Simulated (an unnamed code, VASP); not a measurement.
# Ti (Ti slab): VASP beside the unnamed code, part 2 of 2

One calculation is typed for both programs; each brings its own data sets and cutoff. How far apart do they land?

VASP 6.6.1 and the unnamed code.

So far: The starting structure; the unnamed code: single point, PBE with D3(BJ).

### 3. VASP: single point, PBE with D3(BJ)

Level of this step: PBE with D3(BJ); plane waves and PAW (Ti_sv) (VASP).

The same cell, functional, mesh and smearing now go to VASP, with its own data sets and cutoff.

Lines of VASP's logs that name or quote its potential files are left out.

Input file INCAR:

```
SYSTEM = Ti
PREC = Normal
ENCUT = 330
EDIFF = 1E-06
NELM = 120
ISMEAR = 1
SIGMA = 0.1
LREAL = Auto
ALGO = Fast
GGA = PE
IVDW = 12
NBANDS = 119
LASPH = .TRUE.
LORBIT = 11
LWAVE = .FALSE.
LCHARG = .FALSE.
KPAR = 4
IDIPOL = 3
LDIPOL = .TRUE.
DIPOL = 0.5 0.5 0.377
LVHAR = .TRUE.
LVACPOTAV = .TRUE.
NEDOS = 1500
```

Input file POSCAR:

```
Ti
1.0
    5.2580055280      3.0357109070      0.0000000000
   -5.2580055280      3.0357109070      0.0000000000
    0.0000000000      0.0000000000     30.2199913510
Ti
16
Selective dynamics
Direct
    0.0000000000      0.0000000000      0.2647254230  F F F
    0.0000000000      0.5000000000      0.2647254230  F F F
    0.5000000000      0.0000000000      0.2647254230  F F F
    0.5000000000      0.5000000000      0.2647254230  F F F
    0.1666666670      0.3333333330      0.3404721880  F F F
    0.1666666670      0.8333333330      0.3404721880  F F F
    0.6666666670      0.3333333330      0.3404721880  F F F
    0.6666666670      0.8333333330      0.3404721880  F F F
    0.0000000000      0.0000000000      0.4165275472  T T T
    0.0000000000      0.5000000000      0.4165275472  T T T
    0.5000000000      0.0000000000      0.4165275472  T T T
    0.5000000000      0.5000000000      0.4165275472  T T T
    0.1666666670      0.3333333330      0.4857025882  T T T
    0.1666666670      0.8333333330      0.4857025882  T T T
    0.6666666670      0.3333333330      0.4857025882  T T T
    0.6666666670      0.8333333330      0.4857025882  T T T
```

Input file KPOINTS:

```
Automatic mesh
0
Gamma
6 6 1
0 0 0
```

PAW data sets: Ti_sv (PBE family, release 64).

On the command line:

```sh
$ mpirun -np 4 vasp_std
```

Numbers of over 12 decimals in the logs are rounded to 6 here.

What it wrote:

```text
[banner, memory and clock lines left out]
running    4 mpi-ranks, on    1 nodes
 distrk:  each k-point on    1 cores,    4 groups
 distr:  one band on    1 cores,    1 groups

 POSCAR found type information on POSCAR Ti
 POSCAR found :  1 types and      16 ions
 LDA part: xc-table for (Slater+PW92), standard interpolation
 POSCAR, INCAR and KPOINTS ok, starting setup
 FFT: planning ... GRIDC
 FFT: planning ... GRID_SOFT
 FFT: planning ... GRID
 WAVECAR not read
 entering main loop
       N       E                     dE             d eps       ncg     rms          rms(c)
DAV:   1     0.195659024169E+04    0.19566E+04   -0.88442E+04  2146   0.117E+03
DAV:   2     0.170913158286E+03   -0.17857E+04   -0.17378E+04  1803   0.444E+02
DAV:   3    -0.824949448692E+02   -0.25341E+03   -0.24685E+03  2660   0.147E+02
DAV:   4    -0.135062015605E+03   -0.52567E+02   -0.51894E+02  2444   0.542E+01
DAV:   5    -0.140982328481E+03   -0.59203E+01   -0.59037E+01  2668   0.167E+01    0.332E+01
RMM:   6    -0.185583407315E+03   -0.44601E+02   -0.27832E+02  2498   0.416E+01    0.350E+01
RMM:   7    -0.123501024150E+03    0.62082E+02   -0.37771E+01  2120   0.249E+01    0.194E+01
RMM:   8    -0.191729066871E+03   -0.68228E+02   -0.54151E+01  2508   0.145E+01    0.379E+01
RMM:   9    -0.123874237467E+03    0.67855E+02   -0.72694E+00  2478   0.854E+00    0.169E+01
RMM:  10    -0.119519461198E+03    0.43548E+01   -0.35745E+00  2670   0.376E+00    0.124E+01
RMM:  11    -0.116775129985E+03    0.27443E+01   -0.26887E+00  2789   0.269E+00    0.541E+00
RMM:  12    -0.117084026050E+03   -0.30890E+00   -0.23751E+00  2673   0.311E+00    0.493E+00
RMM:  13    -0.117501741165E+03   -0.41772E+00   -0.21920E+00  2628   0.412E+00    0.599E+00
RMM:  14    -0.116793019906E+03    0.70872E+00   -0.61186E-01  2524   0.273E+00    0.133E+00
[...]
RMM:  21    -0.116899645660E+03   -0.38834E-02   -0.39849E-02  3193   0.317E-01    0.386E-02
RMM:  22    -0.116902672594E+03   -0.30269E-02   -0.28867E-02  3029   0.291E-01    0.608E-02
RMM:  23    -0.116905457821E+03   -0.27852E-02   -0.26241E-02  3015   0.249E-01    0.639E-02
RMM:  24    -0.116907494149E+03   -0.20363E-02   -0.18862E-02  2988   0.224E-01    0.325E-02
RMM:  25    -0.116909259637E+03   -0.17655E-02   -0.16789E-02  2989   0.198E-01    0.220E-02
RMM:  26    -0.116910625045E+03   -0.13654E-02   -0.12984E-02  2954   0.178E-01    0.128E-02
RMM:  27    -0.116911809660E+03   -0.11846E-02   -0.11406E-02  2938   0.160E-01    0.134E-02
RMM:  28    -0.116912792097E+03   -0.98244E-03   -0.89137E-03  2934   0.146E-01    0.101E-02
WARNING in EDDRMM: call to ZHEGV failed, returncode =   6  3     78
RMM:  29    -0.116913611540E+03   -0.81944E-03   -0.78849E-03  2902   0.132E-01    0.678E-03
RMM:  30    -0.116914235438E+03   -0.62390E-03   -0.61326E-03  2861   0.120E-01    0.603E-03
RMM:  31    -0.116914773177E+03   -0.53774E-03   -0.54997E-03  2831   0.109E-01    0.623E-03
RMM:  32    -0.116915188150E+03   -0.41497E-03   -0.43214E-03  2796   0.995E-02    0.849E-03
RMM:  33    -0.116915559534E+03   -0.37138E-03   -0.38768E-03  2705   0.911E-02    0.149E-02
WARNING in EDDRMM: call to ZHEGV failed, returncode =   8  4     95
RMM:  34    -0.116915853816E+03   -0.29428E-03   -0.30867E-03  2777   0.840E-02    0.142E-02
RMM:  35    -0.116916115676E+03   -0.26186E-03   -0.27557E-03  2642   0.767E-02    0.162E-02
RMM:  36    -0.116916319362E+03   -0.20369E-03   -0.21605E-03  2691   0.706E-02    0.175E-02
RMM:  37    -0.116916502729E+03   -0.18337E-03   -0.19349E-03  2610   0.650E-02    0.203E-02
RMM:  38    -0.116916643459E+03   -0.14073E-03   -0.15302E-03  2804   0.607E-02    0.151E-02
RMM:  39    -0.116916768350E+03   -0.12489E-03   -0.13485E-03  2790   0.558E-02    0.106E-02
RMM:  40    -0.116916868016E+03   -0.99665E-04   -0.10856E-03  2800   0.520E-02    0.476E-03
WARNING in EDDRMM: call to ZHEGV failed, returncode =   6  3     67
RMM:  41    -0.116916957157E+03   -0.89141E-04   -0.94700E-04  2706   0.471E-02    0.472E-03
RMM:  42    -0.116917029018E+03   -0.71861E-04   -0.76864E-04  2598   0.432E-02    0.465E-03
RMM:  43    -0.116917091868E+03   -0.62850E-04   -0.67299E-04  2573   0.400E-02    0.503E-03
RMM:  44    -0.116917143042E+03   -0.51174E-04   -0.55047E-04  2473   0.369E-02    0.555E-03
RMM:  45    -0.116917187203E+03   -0.44161E-04   -0.47857E-04  2613   0.346E-02    0.467E-03
RMM:  46    -0.116917223625E+03   -0.36422E-04   -0.39465E-04  2490   0.318E-02    0.481E-03
RMM:  47    -0.116917255156E+03   -0.31531E-04   -0.34195E-04  2456   0.295E-02    0.510E-03
RMM:  48    -0.116917281123E+03   -0.25968E-04   -0.28366E-04  2386   0.273E-02    0.541E-03
RMM:  49    -0.116917303538E+03   -0.22415E-04   -0.24616E-04  2371   0.255E-02    0.581E-03
RMM:  50    -0.116917321993E+03   -0.18454E-04   -0.20413E-04  2435   0.238E-02    0.541E-03
RMM:  51    -0.116917337809E+03   -0.15817E-04   -0.17566E-04  2556   0.225E-02    0.432E-03
RMM:  52    -0.116917351102E+03   -0.13293E-04   -0.14788E-04  2400   0.206E-02    0.396E-03
RMM:  53    -0.116917362353E+03   -0.11251E-04   -0.12576E-04  2532   0.195E-02    0.399E-03
RMM:  54    -0.116917371871E+03   -0.95177E-05   -0.10721E-04  2293   0.179E-02    0.354E-03
[...]
RMM:  64    -0.116917414395E+03   -0.17986E-05   -0.23530E-05  1893   0.956E-03    0.260E-03
RMM:  65    -0.116917415967E+03   -0.15719E-05   -0.20638E-05  1832   0.892E-03    0.264E-03
RMM:  66    -0.116917417281E+03   -0.13141E-05   -0.18040E-05  1887   0.860E-03    0.280E-03
RMM:  67    -0.116917418465E+03   -0.11835E-05   -0.16158E-05  1784   0.810E-03    0.279E-03
RMM:  68    -0.116917419406E+03   -0.94123E-06   -0.13922E-05  1743   0.766E-03    0.276E-03
RMM:  69    -0.116917420238E+03   -0.83225E-06   -0.12405E-05  1686   0.728E-03    0.280E-03
RMM:  70    -0.116917420941E+03   -0.70255E-06   -0.11099E-05  1705   0.701E-03    0.275E-03
RMM:  71    -0.116917421570E+03   -0.62971E-06   -0.99711E-06  1667   0.665E-03
|                                                                             |
|           W    W    AA    RRRRR   N    N  II  N    N   GGGG   !!!           |
|           W    W   A  A   R    R  NN   N  II  NN   N  G    G  !!!           |
|           W    W  A    A  R    R  N N  N  II  N N  N  G       !!!           |
|           W WW W  AAAAAA  RRRRR   N  N N  II  N  N N  G  GGG   !            |
|           WW  WW  A    A  R   R   N   NN  II  N   NN  G    G                |
|           W    W  A    A  R    R  N    N  II  N    N   GGGG   !!!           |
|                                                                             |
|     Did not find any points to average over, which means that no vacuum     |
|     field-free region was found. Please increase the size of  your cell     |
|     in the dimension of the dipole correction to obtain accurate            |
|     workfunction values.                                                    |
|                                                                             |

   1 F= -.12374603E+03 E0= -.12374206E+03  d E =-.119223E-01
```

From OUTCAR (step 3):

```text
ion  position               nearest neighbor table
   1  0.000  0.000  0.265-   5 2.88   8 2.88   6 2.88
   2  0.000  0.500  0.265-   6 2.88   7 2.88   5 2.88
   3  0.500  0.000  0.265-   6 2.88   7 2.88   8 2.88
   4  0.500  0.500  0.265-   5 2.88   8 2.88   7 2.88
   5  0.167  0.333  0.340-   1 2.88   4 2.88   2 2.88   9 2.89  12 2.89  10 2.89
   6  0.167  0.833  0.340-   2 2.88   3 2.88   1 2.88  10 2.89  11 2.89   9 2.89
   7  0.667  0.333  0.340-   2 2.88   3 2.88   4 2.88  10 2.89  11 2.89  12 2.89
   8  0.667  0.833  0.340-   1 2.88   4 2.88   3 2.88   9 2.89  12 2.89  11 2.89
   9  0.000  0.000  0.417-  13 2.73  16 2.73  14 2.73   8 2.89   5 2.89   6 2.89
  10  0.000  0.500  0.417-  14 2.73  15 2.73  13 2.73   7 2.89   6 2.89   5 2.89
  11  0.500  0.000  0.417-  14 2.73  15 2.73  16 2.73   7 2.89   6 2.89   8 2.89
  12  0.500  0.500  0.417-  13 2.73  16 2.73  15 2.73   8 2.89   5 2.89   7 2.89
  13  0.167  0.333  0.486-   9 2.73  12 2.73  10 2.73
  14  0.167  0.833  0.486-  10 2.73  11 2.73   9 2.73
  15  0.667  0.333  0.486-  10 2.73  11 2.73  12 2.73
  16  0.667  0.833  0.486-   9 2.73  12 2.73  11 2.73

  LATTYP: Found a hexagonal cell.
 ALAT       =     6.0714218140
 C/A-ratio  =     4.9774158800

 Subroutine GETGRP returns: Found  6 space group operations
 (whereof  6 operations were pure point group operations)

The static configuration has the point symmetry C_3v.

 Found      7 irreducible k-points:

   k-points           NKPTS =      7   k-points in BZ     NKDIM =      7   number of bands    NBANDS=    119

   dimension x,y,z NGX =    28 NGY =   28 NGZ =  140
   dimension x,y,z NGXF=    56 NGYF=   56 NGZF=  280

   ENCUT  =  330.0 eV  24.25 Ry    4.92 a.u.   8.99  8.99 44.76*2*pi/ulx,y,z

   NELECT =     192.0000    total number of electrons

 k-points in reciprocal lattice and weights: Automatic mesh
   0.00000000  0.00000000  0.00000000       0.028
   0.16666667  0.00000000  0.00000000       0.167
   0.33333333  0.00000000  0.00000000       0.167
   0.50000000 -0.00000000  0.00000000       0.083
   0.16666667  0.16666667  0.00000000       0.167
   0.33333333  0.16666667  0.00000000       0.333
   0.33333333  0.33333333  0.00000000       0.056

 dipolmoment           0.000000      0.000000     -0.020908 electrons x Angstroem

 average (electrostatic) potential at core
       1 -81.6551       2 -81.6551       3 -81.6551       4 -81.6551       5 -81.4398
       6 -81.4398       7 -81.4398       8 -81.4398       9 -81.2789      10 -81.2789
      11 -81.2789      12 -81.2789      13 -81.5032      14 -81.5032      15 -81.5032
      16 -81.5032

 E-fermi :  -0.5471

 k-point     1 :       0.0000    0.0000    0.0000
  band No.  band energies     occupation
    ...
     87      -1.2795      2.00000
     88      -1.2795      2.00000
     89      -1.2795      2.00000
     90      -0.6995      2.05309
     91      -0.5218      0.58687
     92      -0.3736     -0.03406
     93      -0.3735     -0.03404
     94      -0.3735     -0.03400
     95      -0.1338     -0.00000
     96      -0.1338     -0.00000
    ...

 k-point     2 :       0.1667    0.0000    0.0000
  band No.  band energies     occupation
    ...
     87      -1.2990      2.00000
     88      -1.2805      2.00000
     89      -1.2805      2.00000
     90      -0.7810      2.00461
     91      -0.5729      1.42093
     92      -0.4285     -0.07042
     93      -0.4285     -0.07042
     94      -0.4082     -0.06436
     95      -0.2859     -0.00138
     96      -0.2859     -0.00138
    ...

 k-point     3 :       0.3333    0.0000    0.0000
  band No.  band energies     occupation
    ...
     93      -0.6788      2.06861
     94      -0.6767      2.06948
     95      -0.6262      1.97537
     96      -0.5423      0.91868
     97      -0.5423      0.91862
     98      -0.4707      0.03968
     99      -0.4103     -0.06577
    100      -0.2980     -0.00242
    101      -0.2980     -0.00241
    102      -0.2566     -0.00032
    ...

 Edisp (eV)   -6.82861

  Total     -22.80339   -22.80339    -9.85147     0.00000     0.00000     0.00000
  in kB     -37.87078   -37.87078   -16.36084     0.00000     0.00000     0.00000
  external pressure =      -30.70 kB  Pullay stress =        0.00 kB

  energy-cutoff  :      330.00
  volume of cell :      964.73
      direct lattice vectors                 reciprocal lattice vectors
     5.258005528  3.035710907  0.000000000     0.095093091  0.164706066  0.000000000
    -5.258005528  3.035710907  0.000000000    -0.095093091  0.164706066  0.000000000
     0.000000000  0.000000000 30.219991351     0.000000000  0.000000000  0.033090678

 POSITION                                       TOTAL-FORCE (eV/Angst)
 -----------------------------------------------------------------------------------
      0.00000      0.00000      8.00000         0.000000     -0.000000      0.882270
     -2.62900      1.51786      8.00000         0.000000     -0.000000      0.882270
      2.62900      1.51786      8.00000         0.000000     -0.000000      0.882270
      0.00000      3.03571      8.00000         0.000000     -0.000000      0.882270
     -0.87633      1.51786     10.28907         0.000000     -0.000000     -0.877773
     -3.50534      3.03571     10.28907        -0.000000     -0.000000     -0.877773
      1.75267      3.03571     10.28907         0.000000      0.000000     -0.877773
     -0.87633      4.55357     10.28907        -0.000000     -0.000000     -0.877773
      0.00000      0.00000     12.58746         0.000000      0.000000      0.006761
     -2.62900      1.51786     12.58746         0.000000      0.000000      0.006761
      2.62900      1.51786     12.58746         0.000000      0.000000      0.006761
      0.00000      3.03571     12.58746        -0.000000      0.000000      0.006761
     -0.87633      1.51786     14.67793        -0.000000      0.000000     -0.011257
     -3.50534      3.03571     14.67793         0.000000      0.000000     -0.011257
      1.75267      3.03571     14.67793         0.000000      0.000000     -0.011257
     -0.87633      4.55357     14.67793         0.000000      0.000000     -0.011257
 -----------------------------------------------------------------------------------
    total drift:                               -0.000061     -0.000005     -0.161292

  FREE ENERGIE OF THE ION-ELECTRON SYSTEM (eV)
  ---------------------------------------------------
  free  energy   TOTEN  =      -123.7460302802 eV

  energy  without entropy=     -123.7341079911  energy(sigma->0) =     -123.74205618

 vacuum level on the upper side and lower side of the slab         3.727         3.846

 total charge
# of ion       s       p       d       tot
------------------------------------------
    1        2.233   6.052   1.849  10.135
    2        2.233   6.052   1.849  10.135
    3        2.233   6.052   1.849  10.135
    4        2.233   6.052   1.849  10.135
    5        2.232   6.114   1.836  10.182
    6        2.232   6.114   1.836  10.182
    7        2.232   6.114   1.836  10.182
    8        2.232   6.114   1.836  10.182
    9        2.242   6.124   1.879  10.244
   10        2.242   6.124   1.879  10.244
   11        2.242   6.124   1.879  10.244
   12        2.242   6.124   1.879  10.244
   13        2.246   6.060   1.892  10.199
   14        2.246   6.060   1.892  10.199
   15        2.246   6.060   1.892  10.199
   16        2.246   6.060   1.892  10.199
--------------------------------------------------
tot         35.813  97.403  29.826 163.041

[... 3 further parts left out ...]
```

Dispersion corrections of this kind ignore metallic screening and tend to overbind metals.

### 4. Side by side

Known differences besides the PAW data sets themselves: the cutoff is 420 eV in the unnamed code and 330 eV in VASP (PREC = Normal, projectors in real space). Total energies have different zeros and are not compared.

Both answers:

```tsv
quantity	unnamed code	VASP	difference
work function, lower of the two faces (eV)	4.27	4.27	0.00
work function, higher of the two faces (eV)	4.39	4.39	0.00
```

Forces on 10 of the 16 atoms, picked by the larger force of the two programs (eV/Å; atoms numbered as in POSCAR):

```tsv
atom	unnamed code x, y, z	VASP x, y, z
Ti1	0.000, 0.000, 0.896	0.000, 0.000, 0.882
Ti2	0.000, 0.000, 0.896	0.000, 0.000, 0.882
Ti3	0.000, 0.000, 0.896	0.000, 0.000, 0.882
Ti4	0.000, 0.000, 0.896	0.000, 0.000, 0.882
Ti5	0.000, 0.000, -0.885	0.000, 0.000, -0.878
Ti6	0.000, 0.000, -0.885	0.000, 0.000, -0.878
Ti7	0.000, 0.000, -0.885	0.000, 0.000, -0.878
Ti8	0.000, 0.000, -0.885	0.000, 0.000, -0.878
Ti15	0.000, 0.000, -0.055	0.000, 0.000, -0.011
Ti16	0.000, 0.000, -0.055	0.000, 0.000, -0.011
```

The forces differ by 17 meV/Å r.m.s., which is 4.7 % of the r.m.s. force of 0.36 eV/Å (both taken over all components, held atoms included).

### 5. Further runs

The difference is large enough to ask for its cause, so further runs change the set-up of one program at a time, as the table lists.

```tsv
run	r.m.s. force difference (% of the r.m.s. force)
as above	4.7
The unnamed code's larger PAW set (cutoff 910 eV)	4.6
```

The further unnamed-code run took 1.7 min on 8 threads of Arm Neoverse N1, shared host.

### 6. What came out

- r.m.s. force difference (single point, PBE with D3(BJ)): 4.7 % of the r.m.s. force

The r.m.s. force difference is 4.7 % of the r.m.s. force (single point, PBE with D3(BJ)), beyond the 3 % picked in this series as the mark of a large difference. For single point, PBE with D3(BJ): no further run halves the r.m.s. force difference; only the unnamed code's side was varied. 1 further run on this material is not shown. Differences of this kind measure data sets and numerical settings, not the functional's error against experiment.

[Lines on the potential files, build, host, timing and source positions are cut from VASP's logs without a mark.]

[Logs are printed without paths, hosts, clocks, repeated set-up lines and the standing remarks that a program may print on its own settings, such as how far it seeks lower states.]

[Hosts, paths, dates, database ids (printed as entryN), source tags and the programs' standing remarks are cut or masked in the printed files.]
